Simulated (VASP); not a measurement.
# ErSi2 (Fd-3m) in VASP: notebook, part 2 of 2

VASP 6.6.1.

## Step 4: Single point, PBE

This run uses another cell than the first one, of 17.46 Å³/atom.

INCAR reads:

```
SYSTEM = ErSi2
ALGO = Normal
EDIFF = 1E-6
ENCUT = 600
GGA = PE
GGA_COMPAT = .FALSE.
ISIF = 2
ISMEAR = 0
LASPH = .TRUE.
LCHARG = .FALSE.
LMAXMIX = 6
LREAL = .FALSE.
LWAVE = .FALSE.
NBANDS = 39
NELM = 200
PREC = Accurate
SIGMA = 0.1
```

KPOINTS reads:

```
k-points
0
G
  10 10 10
  0 0 0
```

POSCAR reads:

```
ErSi2
1.0
    0.0000000000      3.7414574059      3.7414574059
    3.7414574059      0.0000000000      3.7414574059
    3.7414574059      3.7414574059      0.0000000000
Er Si
2 4
Direct
    0.0000000000      0.0000000000      0.0000000000
    0.2500000000      0.2500000000      0.2500000000
    0.6250000000      0.6250000000      0.6250000000
    0.1250000000      0.6250000000      0.6250000000
    0.6250000000      0.6250000000      0.1250000000
    0.6250000000      0.1250000000      0.6250000000
```

Potentials or basis: VASP PAW PBE potentials, release 64 (Er, Si).

Run with:

```bash
$ cat potpaw_PBE.64/Er/POTCAR potpaw_PBE.64/Si/POTCAR > POTCAR
$ mpirun -np 1 vasp_std > vasp.out
```

OUTCAR:

```text
SYSTEM = ErSi2
   EDIFF = 1E-6
   ENCUT = 600
   GGA = PE
   ISIF = 2
   ISMEAR = 0
   LASPH = .TRUE.
   LREAL = .FALSE.
   NELM = 200
   PREC = Accurate

 ion  position               nearest neighbor table
   1  0.000  0.000  0.000-   3 3.10   5 3.10   6 3.10   3 3.10   4 3.10   5 3.10   3 3.10   4 3.10
                             6 3.10   4 3.10   5 3.10   6 3.10   2 3.24   2 3.24   2 3.24   2 3.24
   2  0.250  0.250  0.250-   4 3.10   5 3.10   6 3.10   3 3.10   4 3.10   6 3.10   3 3.10   4 3.10
                             5 3.10   3 3.10   5 3.10   6 3.10   1 3.24   1 3.24   1 3.24   1 3.24
   3  0.625  0.625  0.625-   4 2.65   5 2.65   6 2.65   5 2.65   6 2.65   4 2.65   1 3.10   2 3.10
                             1 3.10   2 3.10   1 3.10   2 3.10
   4  0.125  0.625  0.625-   3 2.65   5 2.65   6 2.65   3 2.65   5 2.65   6 2.65   2 3.10   1 3.10
                             1 3.10   2 3.10   2 3.10   1 3.10
   5  0.625  0.625  0.125-   3 2.65   3 2.65   4 2.65   6 2.65   6 2.65   4 2.65   1 3.10   2 3.10
                             1 3.10   2 3.10   1 3.10   2 3.10
   6  0.625  0.125  0.625-   3 2.65   5 2.65   3 2.65   4 2.65   5 2.65   4 2.65   2 3.10   1 3.10
                             2 3.10   2 3.10   1 3.10   1 3.10

  LATTYP: Found a face centered cubic cell.
 ALAT       =     7.4829148118

  Lattice vectors:

 A1 = (   0.0000000000,   3.7414574059,   3.7414574059)
 A2 = (   3.7414574059,   0.0000000000,   3.7414574059)
 A3 = (   3.7414574059,   3.7414574059,   0.0000000000)

Analysis of symmetry for initial positions (statically):
=====================================================================
 Subroutine PRICEL returns:
 Original cell was already a primitive cell.

 Routine SETGRP: Setting up the symmetry group for a
 face centered cubic supercell.

 Subroutine GETGRP returns: Found 48 space group operations
 (whereof 24 operations were pure point group operations)
 out of a pool of 48 trial point group operations.

The static configuration has the point symmetry T_d .
 The point group associated with its full space group is O_h .

Analysis of symmetry for dynamics (positions and initial velocities):
=====================================================================
 Subroutine PRICEL returns:
 Original cell was already a primitive cell.

 Routine SETGRP: Setting up the symmetry group for a
 face centered cubic supercell.

 Subroutine GETGRP returns: Found 48 space group operations
 (whereof 24 operations were pure point group operations)
 out of a pool of 48 trial point group operations.

The dynamic configuration has the point symmetry T_d .
 The point group associated with its full space group is O_h .

 Subroutine INISYM returns: Found 48 space group operations
 (whereof 24 operations are pure point group operations),
 and found     1 'primitive' translations

----------------------------------------------------------------------------------------

                                     Primitive cell

  volume of cell :     104.7496

  direct lattice vectors                    reciprocal lattice vectors
     0.000000000  3.741457406  3.741457406    -0.133637764  0.133637764  0.133637764
     3.741457406  0.000000000  3.741457406     0.133637764 -0.133637764  0.133637764
     3.741457406  3.741457406  0.000000000     0.133637764  0.133637764 -0.133637764

  length of vectors
     5.291219806  5.291219806  5.291219806     0.231467396  0.231467396  0.231467396

[... 67 lines left out ...]
  0.300000  0.300000  0.000000      6.000000
  0.400000  0.300000  0.000000     24.000000
 [... further k-points ...]
   k-points           NKPTS =     47   k-points in BZ     NKDIM =     47   number of bands    NBANDS=     39
   number of dos      NEDOS =    301   number of ions     NIONS =      6
   total plane-waves  NPLWV =  74088
   dimension x,y,z NGX =    42 NGY =   42 NGZ =   42
   dimension x,y,z NGXF=    84 NGYF=   84 NGZF=   84
   ions per type =               2   4
   NGX,Y,Z   is equivalent  to a cutoff of  13.20, 13.20, 13.20 a.u.
   NGXF,Y,Z  is equivalent  to a cutoff of  26.39, 26.39, 26.39 a.u.
 SYSTEM =  ErSi2
   PREC   = accura    normal or accurate (medium, high low for compatibility)
   ISTART =      0    job   : 0-new  1-cont  2-samecut
   ICHARG =      2    charge: 1-file 2-atom 10-const
   ISPIN  =      1    spin polarized calculation?
   LNONCOLLINEAR =      F non collinear calculations
   LSORBIT =      F    spin-orbit coupling
   LASPH  =      T    aspherical Exc in radial PAW
   ENCUT  =  600.0 eV  44.10 Ry    6.64 a.u.  10.57 10.57 10.57*2*pi/ulx,y,z
   NELM   =    200;   NELMIN=  2; NELMDL= -5     # of ELM steps
   EDIFF  = 0.1E-05   stopping-criterion for ELM
   LREAL  =      F    real-space projection
   EDIFFG = 0.1E-04   stopping-criterion for IOM
   NSW    =      0    number of steps for IOM
   IBRION =     -1    ionic relax: 0-MD 1-quasi-New 2-CG
   NFREE  =      0    steps in history (QN), initial steepest desc. (CG)
   ISIF   =      2    stress and relaxation
   ISYM   =      2    0-nonsym 1-usesym 2-fastsym
   POTIM  = 0.5000    time-step for ionic-motion
   TEBEG  =    0.0;   TEEND  =   0.0 temperature during run
   PSTRESS=    0.0 pullay stress
   NELECT =      60.0000    total number of electrons
   NUPDOWN=      -1.0000    fix difference up-down
   EMIN   =  10.00;   EMAX   =-10.00  energy-range for DOS
   EFERMI =   0.00;   METHOD = LEGACY
   ISMEAR =     0;   SIGMA  =   0.10  broadening in eV -4-tet -1-fermi 0-gaus
   EFERMI_NEDOS =   21; number of points for ismear=-14 and -15
   IALGO  =     38    algorithm
   IMIX   =      4    mixing-type and parameters
     AMIX     =   0.40;   BMIX     =  1.00
     AMIX_MAG =   1.60;   BMIX_MAG =  1.00
  volume/ion in A,a.u.               =      17.46       117.81
  Fermi-wavevector in a.u.,A,eV,Ry     =   1.359589  2.569251 25.150143  1.848483
  Thomas-Fermi vector in A             =   2.486324
   LORBIT       =      0    0 simple, 1 ext, 2 COOP (PROOUT), +10 PAW based schemes
   GGA     = PE    functional components
   LHFCALC =     F    Hartree Fock is set to
   AEXX    =    0.0000 exact exchange contribution
   IVDW    =     0    specifies the selected vdW correction
   LEPSILON=     F    determine dielectric tensor
   LRPA    =     F    only Hartree local field effects (RPA)
 non-spin polarized calculation
 Gauss-broadening in eV      SIGMA  =   0.10
  energy-cutoff  :      600.00
  volume of cell :      104.75
 maximum number of plane-waves:      3525
   NGX = 21   NGY = 21   NGZ = 21

 number of electron      59.9999982 magnetization

 Free energy of the ion-electron system (eV)
  ---------------------------------------------------
  ext. energy  EPLUGINS =         0.00000000
  ---------------------------------------------------
  free energy    TOTEN  =       -32.18072527 eV

  energy without entropy =      -31.94942505  energy(sigma->0) =      -32.06507516

 E-fermi :   7.2157     XC(G=0): -11.3165

 val. band max:        7.2148477888   @ k =   0.4000   0.1000   0.0000
 cond. band min:       7.2159104103   @ k =   0.3000   0.3000   0.0000
 fundamental gap:      0.0010626215
 Fermi energy:         7.2157136365

 k-point     1 :       0.0000    0.0000    0.0000
  band No.  band energies     occupation
      1     -40.7849      2.00000
      2     -40.6897      2.00000
      3     -15.3782      2.00000
      4     -15.3782      2.00000
      5     -15.3782      2.00000
      6     -15.0021      2.00000
[... 997 lines left out ...]
     38      10.0917      0.00000
     39      10.5657      0.00000

 [... further k-points ...]

------------------------ aborting loop because EDIFF is reached ----------------------------------------

  FORCE on cell =-STRESS in cart. coord.  units (eV):
  Direction    XX          YY          ZZ          XY          YZ          ZX
  --------------------------------------------------------------------------------------
  -------------------------------------------------------------------------------------
  Total       -1.3399930     -1.3399930     -1.3399930      0.0000000      0.0000000     -0.0000000
  in kB      -20.4956023    -20.4956023    -20.4956023      0.0000000      0.0000000     -0.0000000
  external PRESSURE =     -20.4956023 kB  Pullay stress =       0.0000000 kB

 VOLUME and BASIS-vectors are now :
 -----------------------------------------------------------------------------
  energy-cutoff  :      600.00
  volume of cell :      104.75
      direct lattice vectors                 reciprocal lattice vectors
     0.000000000  3.741457406  3.741457406    -0.133637764  0.133637764  0.133637764
     3.741457406  0.000000000  3.741457406     0.133637764 -0.133637764  0.133637764
     3.741457406  3.741457406  0.000000000     0.133637764  0.133637764 -0.133637764

 POSITION                                       TOTAL-FORCE (eV/Angst)
 -----------------------------------------------------------------------------------
      0.00000      0.00000      0.00000         0.000000      0.000000      0.000000
      1.87073      1.87073      1.87073        -0.000000     -0.000000     -0.000000
      4.67682      4.67682      4.67682        -0.000000      0.000000      0.000000
      4.67682      2.80609      2.80609        -0.000000      0.000000      0.000000
      2.80609      2.80609      4.67682        -0.000000      0.000000      0.000000
      2.80609      4.67682      2.80609        -0.000000      0.000000      0.000000
 -----------------------------------------------------------------------------------
    total drift:                               -0.000000     -0.000000     -0.000000

  FREE ENERGIE OF THE ION-ELECTRON SYSTEM (eV)
  ---------------------------------------------------
  free  energy   TOTEN  =       -32.1807252678 eV

  energy  without entropy=      -31.9494250519  energy(sigma->0) =      -32.06507516
```

Run time: 36 min. Hardware: 1 thread of AMD EPYC 7R13, shared host; peak memory 0.38 GiB.

Results:

```
Free energy            : -32.1807 eV
Pressure               : -2.0 GPa
Band gap on the k mesh : zero (bands 30 and 31 overlap by 0.12 eV)
```

Levels at points of the mesh, in eV from the Fermi level:
```tsv
k point	band 28	band 29	band 30	band 31	band 32	band 33	band 34	band 35
(0.00, 0.00, 0.00)	-0.10	-0.05	-0.05	-0.05	-0.05	0.15	2.86	2.86
(0.50, 0.00, 0.00)	-0.11	-0.07	-0.06	-0.04	-0.04	0.40	0.77	0.77
(0.50, 0.50, 0.00)	-0.06	-0.02	-0.02	0.19	0.19	0.28	0.28	0.90
```

Caveat: spin-orbit coupling is left out, which moves the levels of the heavy elements; semilocal functionals describe open f shells poorly, which spoils levels, moments and volumes. Spin polarisation is off, so any magnetic state and its effect on volume and gap are missing.

## Step 5: Single point, PBE

This run uses another cell than the first one, of 17.46 Å³/atom.

INCAR reads:

```
PREC = Accurate
ENCUT = 600
EDIFF = 1E-6
ISMEAR = 0
SIGMA = 0.1
LREAL = False
LASPH = True
NELM = 200
ALGO = Normal
ISIF = 2
LWAVE = False
LCHARG = False
GGA = PE
NBANDS = 39
GGA_COMPAT = False
LMAXMIX = 6
```

KPOINTS reads:

```
regular mesh
0
Gamma
  10 10 10
```

POSCAR is that of step 4.

Run with:

```bash
$ cat potpaw_PBE.64/Er/POTCAR potpaw_PBE.64/Si/POTCAR > POTCAR
$ mpirun -np 1 vasp_std > vasp.out
```

It took 30 min on 1 thread of AMD EPYC 7R13, shared host; peak memory 0.38 GiB.

Results (log left out):

```yaml
Free_energy: -32.1807 eV
Pressure: -2.0 GPa
Band_gap_on_the_k_mesh: zero (bands 30 and 31 overlap by 0.12 eV)
```

Levels at points of the mesh, in eV from the Fermi level:
| k point | band 28 | band 29 | band 30 | band 31 | band 32 | band 33 | band 34 | band 35 |
| --- | --- | --- | --- | --- | --- | --- | --- | --- |
| (0.00, 0.00, 0.00) | -0.10 | -0.05 | -0.05 | -0.05 | -0.05 | 0.15 | 2.86 | 2.86 |
| (0.50, 0.00, 0.00) | -0.11 | -0.07 | -0.06 | -0.04 | -0.04 | 0.40 | 0.77 | 0.77 |
| (0.50, 0.50, 0.00) | -0.06 | -0.02 | -0.02 | 0.19 | 0.19 | 0.28 | 0.28 | 0.90 |

Caveat: spin-orbit coupling is left out, which moves the levels of the heavy elements; semilocal functionals describe open f shells poorly, which spoils levels, moments and volumes. Spin polarisation is off, so any magnetic state and its effect on volume and gap are missing.

## Step 6: Relaxation of cell and atoms, PBE

INCAR reads:

```
SYSTEM = ErSi2
PREC     = Accurate       ! precision mode
ENCUT    = 600            ! plane-wave cutoff, eV
EDIFF    = 1E-7           ! SCF threshold, eV
ISMEAR   = 0              ! smearing method
SIGMA    = 0.1            ! smearing width, eV
LREAL    = .FALSE.        ! projectors in reciprocal space
LASPH    = .TRUE.         ! aspherical terms in the spheres
NELM     = 200            ! most SCF steps
ALGO     = Normal         ! electronic algorithm
ISIF     = 3              ! what is computed and relaxed
LWAVE    = .FALSE.        ! write WAVECAR
LCHARG   = .FALSE.        ! write CHGCAR
GGA      = PE             ! functional
IBRION   = 2              ! ionic algorithm
NSW      = 100            ! ionic steps
EDIFFG   = -0.01          ! ionic threshold
GGA_COMPAT= .FALSE.      
NELMIN   = 4            
LMAXMIX  = 6              ! l up to which the mixer works
```

KPOINTS reads:

```
regular mesh
0
G
  8 8 8
  0 0 0
```

POSCAR, as its differences from that of step 5:

```diff
@@ -2,5 +2,5 @@
 1.0
-    0.0000000000      3.7414574059      3.7414574059
-    3.7414574059      0.0000000000      3.7414574059
-    3.7414574059      3.7414574059      0.0000000000
+    0.0000000000      3.7847038600      3.7847038600
+    3.7847038600      0.0000000000      3.7847038600
+    3.7847038600      3.7847038600      0.0000000000
 Er Si
```

Potentials or basis: VASP PAW PBE potentials, release 64 (Er, Si).

Run with:

```bash
$ cat potpaw_PBE.64/Er/POTCAR potpaw_PBE.64/Si/POTCAR > POTCAR
$ mpirun -np 1 vasp_std > vasp.out
```

It took 45 min on 1 thread of AMD EPYC 7R13, shared host; peak memory 0.41 GiB.

It converged, with:

| Quantity | Value |
| --- | --- |
| Free energy | -32.1946 eV |
| Relaxed volume | 17.04 Å³/atom |
| Relaxed cell | a = 5.249 Å, b = 5.249 Å, c = 5.249 Å, α = 60.00°, β = 60.00°, γ = 60.00° |
| Space group after relaxing (to 0.1 Å) | Fd-3m (No. 227) |
| Energy gained by relaxing | 14.5 meV/atom |
| Ionic steps | 3 |
| Pressure after relaxing | 0.1 GPa |
| Band gap on the k mesh | zero (bands 30 and 31 overlap by 0.10 eV) |

The path:
```
step  energy change (eV)  largest force (eV/Å)  pressure (GPa)  volume (Å³)
   1              0.0000                0.0000           -4.25       108.42
   2             -0.0838                0.0000            1.01       101.08
   3             -0.0873                0.0000            0.07       102.23
```

Final structure:
```
Er Si
1.0
     0.00000    3.71126    3.71126
     3.71126    0.00000    3.71126
     3.71126    3.71126    0.00000
Er Si
2 4
Direct
  0.00000 0.00000 0.00000
  0.25000 0.25000 0.25000
  0.62500 0.62500 0.62500
  0.12500 0.62500 0.62500
  0.62500 0.62500 0.12500
  0.62500 0.12500 0.62500
```

Levels at points of the mesh, in eV from the Fermi level:
```tsv
k point	band 27	band 28	band 29	band 30	band 31	band 32	band 33	band 34	band 35	band 36
(0.00, 0.00, 0.00)	-0.10	-0.10	-0.05	-0.05	-0.05	-0.05	0.16	2.94	2.94	2.94
(0.50, 0.00, 0.00)	-0.11	-0.11	-0.08	-0.07	-0.04	-0.04	0.39	0.83	0.83	2.00
(0.50, 0.50, 0.00)	-0.06	-0.06	-0.02	-0.02	0.19	0.19	0.29	0.29	0.91	0.91
```

Caveat: spin-orbit coupling is left out, which moves the levels of the heavy elements; semilocal functionals describe open f shells poorly, which spoils levels, moments and volumes.

## Step 7: The runs side by side

```tsv
task	cell	k mesh	gap on the mesh (eV)	pressure (GPa)
single point	a = 5.352 Å, angles 60.0°, 6 atoms	4 × 4 × 4	none	-5.1
single point	a = 5.295 Å, angles 60.0°, 6 atoms	8 × 8 × 8	none	-1.9
single point	a = 5.291 Å, angles 60.0°, 6 atoms	10 × 10 × 10	none	-2.0
relaxation of cell and atoms	relaxed from a = 5.352 Å, angles 60.0°, 6 atoms	8 × 8 × 8	none	0.1
```

Alike in all rows: level PBE; potentials or basis VASP PAW PBE potentials, release 64 (Er, Si); no spin polarisation; cutoff (eV) 600; smearing gaussian 0.1 eV.

Caveats: spin-orbit coupling is left out, which moves the levels of the heavy elements; semilocal functionals describe open f shells poorly, which spoils levels, moments and volumes; the cell stands under tension (at least some runs).

Total energies depend on the potentials used, so only differences within one code and one set of settings carry meaning.
